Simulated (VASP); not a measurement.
Wanted: the native input for a VASP 6.6.1 run.

```
Task                   : single point
Functional             : PBE
Potentials or basis    : VASP PAW PBE potentials, release 64 (Si, F)
Cutoff                 : 520 eV
k mesh                 : 6 × 6 × 2
Occupations            : gaussian, width 0.1 eV
Spin                   : no spin polarisation
Dipole correction      : no
Further INCAR settings : ALGO = Fast; EDIFF = 1e-06; NBANDS = 32
```

The structure of SiF lies in POSCAR:

```
SiF
1.0
    3.1326857900      0.0000000000      0.0000000000
   -1.5663429000      2.7129854800      0.0000000000
    0.0000000000      0.0000000000     10.3227612300
Si F
4 4
Direct
    0.6666666700      0.3333333300      0.1250000000
    0.6666666700      0.3333333300      0.3750000000
    0.3333333300      0.6666666700      0.6250000000
    0.3333333300      0.6666666700      0.8750000000
    0.0000000000      0.0000000000      0.0000000000
    0.3333333300      0.6666666700      0.2500000000
    0.0000000000      0.0000000000      0.5000000000
    0.6666666700      0.3333333300      0.7500000000
```

The cell was built by a generator and needn't be a form met in nature.

The input as run:

INCAR

```
ALGO = Fast
EDIFF = 1E-6
ENCUT = 520
GGA = PE
ISIF = 2
ISMEAR = 0
LASPH = True
LCHARG = False
LREAL = False
LWAVE = False
NBANDS = 32
NELM = 100
PREC = Accurate
SIGMA = 0.1
```

KPOINTS

```
k-points
0
Gamma
  6 6 2
```

Potentials or basis: VASP PAW PBE potentials, release 64 (Si, F).

Launch:

```sh
$ cat potpaw_PBE.64/Si/POTCAR potpaw_PBE.64/F/POTCAR > POTCAR
$ mpirun -np 1 vasp_std > vasp.out
```

Results of the run:

```json
{"Pressure": "55.2 GPa", "Largest force": "0.017 eV/Å", "Band gap on the k mesh": "none (metal or under the smearing width)"}
```

Caveat: the k mesh is coarse (spacing up to 0.39 Å⁻¹), so the values aren't converged; the pressure on the cell as given is tens of GPa.

Wall time 15 s on 1 thread of Intel(R) Xeon(R) 6975P-C (Granite Rapids) (shared host), peak memory 0.2 GiB.
